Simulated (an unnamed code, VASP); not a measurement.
# As: VASP beside the unnamed code

One calculation is typed for both programs; each brings its own data sets. How far apart do they land? The cell is taken from a series of runs on this material, whose earlier steps may have relaxed, scaled, displaced or heated it; both programs get it as it stands.

Program: the unnamed code. Level of theory: plane waves, with VASP 6.6.1 beside it; PBEsol. Results are calculated unless marked as measured.

### Step 1. The starting structure

The cell holds 2 atoms: 2 As. Its edges and angles: a = 3.544 Å, b = 3.544 Å, c = 26.580 Å, α = 90.0°, β = 90.0°, γ = 120.0°. Vacuum lies along c.

### Step 2. VASP: zone-centre phonons, PBEsol

Second derivatives magnify differences that forces hide, and they need a tight electronic threshold.

Lines of VASP's logs that name or quote its potential files are left out.

File INCAR:

```
SYSTEM = As
PREC = Accurate
ENCUT = 500
EDIFF = 1E-08
NELM = 120
ISMEAR = 1
SIGMA = 0.05
LREAL = .FALSE.
ALGO = Normal
GGA = PS
NBANDS = 11
LORBIT = 11
LWAVE = .FALSE.
LCHARG = .FALSE.
ISIF = 2
IBRION = 8
LEPSILON = .TRUE.
LASPH = .TRUE.
GGA_COMPAT = .FALSE.
EFERMI = MIDGAP
NELMDL = -8
KPAR = 2
```

File POSCAR:

```
As
1.0
    3.5437054350      0.0000000000      0.0000000000
   -1.7718527175      3.0689389302      0.0000000000
    0.0000000000      0.0000000000     26.5800000000
As
2
Direct
    0.3333333334      0.6666666668      0.4023617815
    0.6666666668      0.3333333334      0.3500836662
```

File KPOINTS:

```
Automatic mesh
0
Gamma
12 12 1
0 0 0
```

Potentials, in the order of the species: As (PBE family, release 64).

The run is started by

```bash
mpirun -np 2 vasp_std
```

Numbers of over 12 decimals in the logs are rounded to 6 here.

What it wrote:

```text
[banner, memory and clock lines left out]
running    2 mpi-ranks, on    1 nodes
 distrk:  each k-point on    1 cores,    2 groups
 distr:  one band on    1 cores,    1 groups

 POSCAR found type information on POSCAR As
 POSCAR found :  1 types and       2 ions
|                                                                             |
|               ----> ADVICE to this user running VASP <----                  |
|                                                                             |
|     You enforced a specific xc type in the INCAR file but a different       |
|     [... a line on the potential file left out ...]
|     I HOPE YOU KNOW WHAT YOU ARE DOING!                                     |
|                                                                             |

 LDA part: xc-table for (Slater+PW92), standard interpolation
 POSCAR, INCAR and KPOINTS ok, starting setup
 FFT: planning ... GRIDC
 FFT: planning ... GRID_SOFT
 FFT: planning ... GRID
 WAVECAR not read
 entering main loop
       N       E                     dE             d eps       ncg     rms          rms(c)
DAV:   1     0.665155331451E+02    0.66516E+02   -0.27946E+03   418   0.571E+02
DAV:   2    -0.291321067496E+01   -0.69429E+02   -0.62415E+02   650   0.948E+01
DAV:   3    -0.100112460854E+02   -0.70980E+01   -0.70826E+01   616   0.417E+01
DAV:   4    -0.100979042097E+02   -0.86658E-01   -0.86626E-01   552   0.549E+00
DAV:   5    -0.100989019270E+02   -0.99772E-03   -0.99770E-03   631   0.593E-01
DAV:   6    -0.100989037809E+02   -0.18539E-05   -0.18538E-05   544   0.232E-02
DAV:   7    -0.100989038230E+02   -0.42053E-07   -0.42044E-07   653   0.321E-03
DAV:   8    -0.100989038231E+02   -0.14552E-09   -0.81856E-10   574   0.131E-04    0.347E+00
DAV:   9    -0.100423189714E+02    0.56585E-01   -0.25327E-02   492   0.770E-01    0.204E+00
DAV:  10    -0.100112634785E+02    0.31055E-01   -0.50144E-02   521   0.111E+00    0.113E-01
DAV:  11    -0.100112384162E+02    0.25062E-04   -0.13362E-03   514   0.197E-01    0.314E-02
DAV:  12    -0.100111006584E+02    0.13776E-03   -0.12262E-04   616   0.572E-02    0.218E-02
DAV:  13    -0.100109805163E+02    0.12014E-03   -0.26065E-04   507   0.615E-02    0.172E-02
DAV:  14    -0.100110188784E+02   -0.38362E-04   -0.33540E-06   495   0.106E-02    0.101E-02
[...]
DAV:  18    -0.100113141313E+02   -0.95314E-05   -0.18448E-07   599   0.141E-03    0.666E-04
DAV:  19    -0.100113310417E+02   -0.16910E-04   -0.78150E-07   526   0.248E-03    0.565E-04
DAV:  20    -0.100113377247E+02   -0.66830E-05   -0.23587E-07   552   0.145E-03    0.139E-04
DAV:  21    -0.100113388136E+02   -0.10889E-05   -0.19636E-08   613   0.409E-04    0.855E-05
DAV:  22    -0.100113394124E+02   -0.59875E-06   -0.69441E-09   534   0.250E-04    0.425E-05
DAV:  23    -0.100113397109E+02   -0.29858E-06   -0.43490E-09   578   0.158E-04    0.475E-05
DAV:  24    -0.100113397888E+02   -0.77833E-07   -0.51638E-10   543   0.710E-05    0.157E-05
DAV:  25    -0.100113397958E+02   -0.69946E-08    0.45440E-10   431   0.150E-05
   1 F= -.10011340E+02 E0= -.10011340E+02  d E =0.566665E-96
 Linear response reoptimize wavefunctions to high precision
DAV:   1    -0.100113397992E+02   -0.34822E-08    0.45679E-10   493   0.132E-05
DAV:   2    -0.100113397992E+02    0.47748E-11    0.48122E-10   432   0.208E-06
 Linear response G [H, r] |phi>, progress :
  Direction:   1
       N       E                     dE             d eps       ncg     rms
RMM:   1    -0.429472928683E+02   -0.42947E+02    0.11089E+02  1140   0.496E+01
RMM:   2    -0.379149733884E+02    0.50323E+01   -0.77246E+00   776   0.155E+01
RMM:   3    -0.379813561317E+02   -0.66383E-01   -0.24754E-01   809   0.250E+00
RMM:   4    -0.379820518446E+02   -0.69571E-03   -0.97569E-03   828   0.514E-01
RMM:   5    -0.379821581939E+02   -0.10635E-03   -0.45441E-04   831   0.113E-01
RMM:   6    -0.379821664282E+02   -0.82344E-05   -0.28708E-05   831   0.277E-02
RMM:   7    -0.379821672223E+02   -0.79411E-06   -0.26089E-06   832   0.732E-03
RMM:   8    -0.379821672980E+02   -0.75679E-07   -0.15685E-07   844   0.212E-03
RMM:   9    -0.379821673102E+02   -0.12159E-07   -0.47915E-07   802   0.737E-04
RMM:  10    -0.379821673079E+02    0.22742E-08    0.19226E-05   732   0.349E-04
RMM:  11    -0.379821673163E+02   -0.84336E-08    0.34970E-06   684   0.237E-04
RMM:  12    -0.379821673107E+02    0.56298E-08   -0.63510E-07   651   0.203E-04
RMM:  13    -0.379821673106E+02    0.58911E-10   -0.23086E-05   622   0.193E-04
RMM:  14    -0.379821673113E+02   -0.69961E-09    0.17774E-06   603   0.191E-04
[...]
Linear response to external field (no local field effect), progress :
  Direction:   2
       N       E                     dE             d eps       ncg     rms          rms(c)
RMM:   1    -0.211354502496E+01   -0.21135E+01   -0.11889E+01   953   0.425E+00
RMM:   2    -0.220588012876E+01   -0.92335E-01   -0.70734E-02   779   0.100E+00
RMM:   3    -0.220787770664E+01   -0.19976E-02   -0.23691E-03   797   0.163E-01
RMM:   4    -0.220793455223E+01   -0.56846E-04   -0.83302E-05   794   0.297E-02
RMM:   5    -0.220793626726E+01   -0.17150E-05   -0.34779E-06   804   0.570E-03
RMM:   6    -0.220793633552E+01   -0.68264E-07   -0.23113E-07   797   0.124E-03
RMM:   7    -0.220793633499E+01    0.53687E-09   -0.32105E-08   717   0.308E-04
[...]
RMM:   3    -0.193245689078E+01    0.83833E-01   -0.57482E-02  1764   0.120E+00    0.122E+00
RMM:   4    -0.200681953454E+01   -0.74363E-01   -0.60193E-02  1711   0.130E+00    0.175E-01
RMM:   5    -0.202660882085E+01   -0.19789E-01   -0.26457E-03  1758   0.292E-01    0.267E-02
RMM:   6    -0.202809843161E+01   -0.14896E-02   -0.10684E-04  1764   0.587E-02    0.151E-02
RMM:   7    -0.203052110951E+01   -0.24227E-02   -0.35900E-05  1688   0.345E-02    0.260E-03
RMM:   8    -0.203083222396E+01   -0.31111E-03   -0.20409E-06  1856   0.694E-03    0.126E-03
RMM:   9    -0.203089563425E+01   -0.63410E-04   -0.92181E-07  1762   0.271E-03    0.211E-04
RMM:  10    -0.203090283577E+01   -0.72015E-05   -0.15749E-06  1865   0.744E-04    0.983E-05
RMM:  11    -0.203090537724E+01   -0.25415E-05   -0.33769E-06  1727   0.241E-04    0.300E-05
RMM:  12    -0.203090581974E+01   -0.44250E-06   -0.41058E-07  1435   0.663E-05    0.190E-05
RMM:  13    -0.203090495908E+01    0.86066E-06   -0.18667E-07  1538   0.125E-04    0.116E-05
RMM:  14    -0.203090530700E+01   -0.34792E-06   -0.30681E-07  1314   0.477E-05    0.507E-06
 change of polarisation eV/A/(eV/A) component  2 :    -0.694     3.735    -0.000
 dielectric tensor                  component  2 :    -0.434     3.338    -0.000
 Linear response to external field, progress :
  Direction:   3
       N       E                     dE             d eps       ncg     rms          rms(c)
RMM:   1    -0.731095995037E+00   -0.73110E+00   -0.19632E+00   900   0.328E+00
RMM:   2    -0.772918258820E+00   -0.41822E-01   -0.21272E-02   768   0.775E-01    0.211E+00
RMM:   3    -0.214055023251E+00    0.55886E+00   -0.79076E-01   709   0.265E+00    0.882E-01
RMM:   4    -0.172694705937E+00    0.41360E-01   -0.50969E-02   693   0.849E-01    0.331E-01
RMM:   5    -0.155697893889E+00    0.16997E-01   -0.29715E-02   756   0.696E-01    0.118E-01
RMM:   6    -0.153233610332E+00    0.24643E-02   -0.24523E-03   766   0.208E-01    0.854E-02
RMM:   7    -0.152904282555E+00    0.32933E-03   -0.10403E-03   790   0.152E-01    0.371E-02
RMM:   8    -0.152852800886E+00    0.51482E-04   -0.46937E-04   771   0.788E-02    0.238E-02
RMM:   9    -0.152535206042E+00    0.31759E-03   -0.49599E-04   800   0.612E-02    0.111E-02
RMM:  10    -0.152630810558E+00   -0.95605E-04   -0.34166E-04   796   0.444E-02    0.413E-03
RMM:  11    -0.152616550074E+00    0.14260E-04   -0.66666E-05   823   0.171E-02    0.296E-03
RMM:  12    -0.152677148563E+00   -0.60598E-04   -0.37452E-05   822   0.117E-02    0.122E-03
RMM:  13    -0.152693837318E+00   -0.16689E-04   -0.74507E-06   802   0.524E-03    0.577E-04
RMM:  14    -0.152665631975E+00    0.28205E-04   -0.10091E-06   822   0.215E-03    0.349E-04
RMM:  15    -0.152658227593E+00    0.74044E-05   -0.30680E-07   802   0.113E-03    0.115E-04
RMM:  16    -0.152657746203E+00    0.48139E-06    0.46512E-09   805   0.353E-04    0.113E-04
RMM:  17    -0.152653840025E+00    0.39062E-05    0.10933E-07   800   0.377E-04    0.518E-05
RMM:  18    -0.152654216846E+00   -0.37682E-06    0.15900E-07   697   0.109E-04    0.276E-05
RMM:  19    -0.152654644778E+00   -0.42793E-06    0.18107E-07   665   0.825E-05    0.107E-05
RMM:  20    -0.152654444826E+00    0.19995E-06    0.83391E-08   579   0.675E-05    0.839E-06
 change of polarisation eV/A/(eV/A) component  3 :    -0.026    -0.001     0.284
 dielectric tensor                  component  3 :    -0.016    -0.001     1.177
 Linear response DOF=           2
 Linear response progress:
  Degree of freedom:   1/  2
       N       E                     dE             d eps       ncg     rms          rms(c)
RMM:   1    -0.384183225104E-01   -0.38418E-01    0.34147E-02  4002   0.105E+00
RMM:   2    -0.373054409575E-01    0.11129E-02   -0.19636E-03  2664   0.240E-01    0.585E-02
RMM:   3    -0.372547797678E-01    0.50661E-04   -0.87857E-05  2672   0.414E-02    0.337E-02
RMM:   4    -0.372606827526E-01   -0.59030E-05   -0.31054E-05  2869   0.253E-02    0.327E-03
RMM:   5    -0.372537446359E-01    0.69381E-05   -0.30452E-06  2984   0.403E-03    0.887E-04
RMM:   6    -0.372504966867E-01    0.32479E-05    0.52533E-07  3019   0.100E-03    0.261E-04
RMM:   7    -0.372497294293E-01    0.76726E-06   -0.94668E-08  3057   0.393E-04    0.460E-05
RMM:   8    -0.372497975398E-01   -0.68111E-07   -0.51769E-08  3208   0.762E-05    0.210E-05
RMM:   9    -0.372497603065E-01    0.37233E-07    0.36690E-09  2894   0.508E-05    0.261E-06
RMM:  10    -0.372497585976E-01    0.17089E-08   -0.16977E-09  3253   0.104E-05    0.176E-06
 first order change of Fermi-energy  -0.14431E+01
 force on displaced ion       1 direction 1 :  -8.375  -0.003  -0.000
 Born effective charge ion    1 direction 1 :  -0.028  -0.000  -0.000
 Linear response progress:
  Degree of freedom:   2/  2
       N       E                     dE             d eps       ncg     rms          rms(c)
RMM:   1    -0.686868461628E-01   -0.68687E-01    0.43518E-02   940   0.108E+00
RMM:   2    -0.671828931878E-01    0.15040E-02   -0.20229E-03   712   0.257E-01    0.914E-02
RMM:   3    -0.667161425569E-01    0.46675E-03   -0.23582E-04   759   0.748E-02    0.542E-02
RMM:   4    -0.663915595215E-01    0.32458E-03   -0.26668E-04   784   0.722E-02    0.154E-02
RMM:   5    -0.664027288938E-01   -0.11169E-04   -0.42933E-06   796   0.122E-02    0.686E-03
RMM:   6    -0.664358385292E-01   -0.33110E-04   -0.17831E-06   784   0.641E-03    0.161E-03
RMM:   7    -0.664385906252E-01   -0.27521E-05   -0.13697E-07   782   0.168E-03    0.995E-04
RMM:   8    -0.664489755922E-01   -0.10385E-04   -0.67633E-07   776   0.268E-03    0.724E-04
RMM:   9    -0.664563897184E-01   -0.74141E-05   -0.33844E-07   806   0.145E-03    0.241E-04
RMM:  10    -0.664583079302E-01   -0.19182E-05   -0.59480E-08   823   0.546E-04    0.167E-04
RMM:  11    -0.664594833005E-01   -0.11754E-05   -0.24357E-07   823   0.970E-04    0.989E-05
RMM:  12    -0.664595905994E-01   -0.10730E-06   -0.76402E-09   819   0.185E-04    0.618E-05
RMM:  13    -0.664598806354E-01   -0.29004E-06   -0.37907E-08   834   0.329E-04    0.392E-05
RMM:  14    -0.664598944916E-01   -0.13856E-07    0.74561E-09   828   0.582E-05    0.324E-05
RMM:  15    -0.664598969718E-01   -0.24803E-08    0.13732E-08   847   0.887E-05    0.194E-05
 first order change of Fermi-energy   0.32251E+01
 force on displaced ion       1 direction 3 :  -0.000  -0.000 -13.678
 Born effective charge ion    1 direction 3 :   0.000   0.000   0.000
 Born effective charges drift removed
 Linear response finished
```

From OUTCAR (step 2):

```text
ion  position               nearest neighbor table
   1  0.333  0.667  0.402-   2 2.47   2 2.47   2 2.47
   2  0.667  0.333  0.350-   1 2.47   1 2.47   1 2.47

  LATTYP: Found a hexagonal cell.
 ALAT       =     3.5437054350
 C/A-ratio  =     7.5006234258

 Subroutine GETGRP returns: Found 12 space group operations
 (whereof  6 operations were pure point group operations)

The static configuration has the point symmetry C_3v.
 The point group associated with its full space group is D_3d.

 Found     19 irreducible k-points:

   k-points           NKPTS =     19   k-points in BZ     NKDIM =     19   number of bands    NBANDS=     11

   dimension x,y,z NGX =    28 NGY =   28 NGZ =  196
   dimension x,y,z NGXF=    56 NGYF=   56 NGZF=  392

   ENCUT  =  500.0 eV  36.75 Ry    6.06 a.u.   6.46  6.46 48.46*2*pi/ulx,y,z

   NELECT =      10.0000    total number of electrons

 k-points in reciprocal lattice and weights: Automatic mesh
   0.00000000  0.00000000  0.00000000       0.007
   0.08333333  0.00000000  0.00000000       0.042
   0.16666667  0.00000000  0.00000000       0.042
   0.25000000  0.00000000  0.00000000       0.042
   0.33333333  0.00000000  0.00000000       0.042
   0.41666667  0.00000000  0.00000000       0.042
   0.50000000  0.00000000  0.00000000       0.021
   0.08333333  0.08333333  0.00000000       0.042
   0.16666667  0.08333333  0.00000000       0.083
[...]
0.33333333  0.25000000  0.00000000       0.083
   0.33333333  0.33333333  0.00000000       0.014

 average (electrostatic) potential at core
       1 -57.9242       2 -57.9242

  Total        0.1196296      0.1196296      0.1587982      0.0000000      0.0000000      0.0000000
  in kB        0.6630533      0.6630533      0.8801471      0.0000000      0.0000000      0.0000000
  external PRESSURE =       0.7354179 kB  Pullay stress =       0.0000000 kB

  energy-cutoff  :      500.00
  volume of cell :      289.07
      direct lattice vectors                 reciprocal lattice vectors
     3.543705435  0.000000000  0.000000000     0.282190498  0.162922760  0.000000000
    -1.771852718  3.068938930  0.000000000     0.000000000  0.325845519  0.000000000
     0.000000000  0.000000000 26.580000000     0.000000000  0.000000000  0.037622272

 POSITION                                       TOTAL-FORCE (eV/Angst)
 -----------------------------------------------------------------------------------
      0.00000      2.04596     10.69478        -0.000000      0.000000      0.115919
      1.77185      1.02298      9.30522         0.000000     -0.000000     -0.115919
 -----------------------------------------------------------------------------------
    total drift:                               -0.000000     -0.000000     -0.000000

 MACROSCOPIC STATIC DIELECTRIC TENSOR (including local field effects in DFT)
 ------------------------------------------------------
           3.338288     0.000000     0.000000
           0.000000     3.338288    -0.000000
           0.000000    -0.000000     1.177485
 ------------------------------------------------------

 PIEZOELECTRIC TENSOR (including local field effects)  for field in x, y, z        (C/m^2)
          XX          YY          ZZ          XY          YZ          ZX
  --------------------------------------------------------------------------------
  x     0.00000     0.00000     0.00000     0.00000     0.00000     0.00000
  y     0.00000    -0.00000     0.00000     0.00000     0.00000     0.00000
  z    -0.00000    -0.00000    -0.00000     0.00000     0.00000     0.00000

 BORN EFFECTIVE CHARGES (including local field effects) (in |e|, cummulative output)
 ---------------------------------------------------------------------------------
 ion    1
    1    -0.00000     0.00000     0.00000
    2     0.00000     0.00000     0.00000
    3     0.00000     0.00000     0.00000
 ion    2
    1     0.00000     0.00000     0.00000
    2     0.00000    -0.00000     0.00000
    3     0.00000     0.00000    -0.00000

 Eigenvectors and eigenvalues of the dynamical matrix
 ----------------------------------------------------

   1 f  =    9.446684 THz    59.355263 2PiTHz  315.107445 cm-1    39.068326 meV
             X         Y         Z           dx          dy          dz
      0.000000  2.045959 10.694776     0.000000    0.000000   -0.707107
      1.771853  1.022980  9.305224     0.000000    0.000000    0.707107

   2 f  =    7.391947 THz    46.444974 2PiTHz  246.568818 cm-1    30.570624 meV
             X         Y         Z           dx          dy          dz
      0.000000  2.045959 10.694776     0.707107   -0.000001    0.000000
      1.771853  1.022980  9.305224    -0.707107    0.000001    0.000000

   3 f  =    7.391947 THz    46.444974 2PiTHz  246.568818 cm-1    30.570624 meV
             X         Y         Z           dx          dy          dz
      0.000000  2.045959 10.694776    -0.000001   -0.707107    0.000000
      1.771853  1.022980  9.305224     0.000001    0.707107    0.000000

   4 f  =    0.000000 THz     0.000000 2PiTHz    0.000000 cm-1     0.000000 meV
             X         Y         Z           dx          dy          dz
      0.000000  2.045959 10.694776     0.000000    0.000000    0.707107
      1.771853  1.022980  9.305224     0.000000    0.000000    0.707107

   5 f/i=    0.000000 THz     0.000001 2PiTHz    0.000003 cm-1     0.000000 meV
             X         Y         Z           dx          dy          dz
      0.000000  2.045959 10.694776    -0.695787   -0.126020    0.000000
      1.771853  1.022980  9.305224    -0.695787   -0.126020    0.000000

   6 f/i=    0.000000 THz     0.000001 2PiTHz    0.000004 cm-1     0.000001 meV
             X         Y         Z           dx          dy          dz
      0.000000  2.045959 10.694776    -0.126020    0.695787    0.000000
      1.771853  1.022980  9.305224    -0.126020    0.695787    0.000000

 MACROSCOPIC STATIC DIELECTRIC TENSOR IONIC CONTRIBUTION
 ------------------------------------------------------
           0.000000     0.000000     0.000000
           0.000000     0.000000    -0.000000
           0.000000    -0.000000     0.000000
 ------------------------------------------------------

 ELASTIC MODULI CONTR FROM IONIC RELAXATION (kBar)
 Direction    XX          YY          ZZ          XY          YZ          ZX
 --------------------------------------------------------------------------------
 XX         -29.3263    -11.2397    -54.1752      0.0000    -27.1084      0.0000
 YY         -11.2397    -29.3263    -54.1752      0.0000     27.1084      0.0000
 ZZ         -54.1752    -54.1752   -144.7003      0.0000      0.0000      0.0000
 XY           0.0000      0.0000      0.0000     -9.0433      0.0000    -27.7313
 YZ         -27.1084     27.1084      0.0000      0.0000    -81.2611      0.0000
 ZX           0.0000      0.0000      0.0000    -27.7313      0.0000    -85.0387
 --------------------------------------------------------------------------------

 PIEZOELECTRIC TENSOR IONIC CONTR  for field in x, y, z        (C/m^2)
          XX          YY          ZZ          XY          YZ          ZX
  --------------------------------------------------------------------------------
  x     0.00000     0.00000     0.00000     0.00000     0.00000     0.00000
  y    -0.00000     0.00000     0.00000     0.00000    -0.00000     0.00000
  z    -0.00000    -0.00000    -0.00000     0.00000     0.00000     0.00000
```

The dielectric response converges more slowly with the mesh than energies do, so tensor and charges may still move on a finer one. Methfessel-Paxton smearing is not meant for a cell with a gap.

(Continued in part 2 of 2.)

[Lines on the potential files, build, host, timing and source positions are cut from VASP's logs without a mark.]

[Logs are printed without paths, hosts, clocks, repeated set-up lines and the standing remarks that a program may print on its own settings, such as how far it seeks lower states.]

[Hosts, paths, dates, database ids (printed as entryN), source tags and the programs' standing remarks are cut or masked in the printed files.]

[VASP runs that did not converge can be left out without a line of their own.]
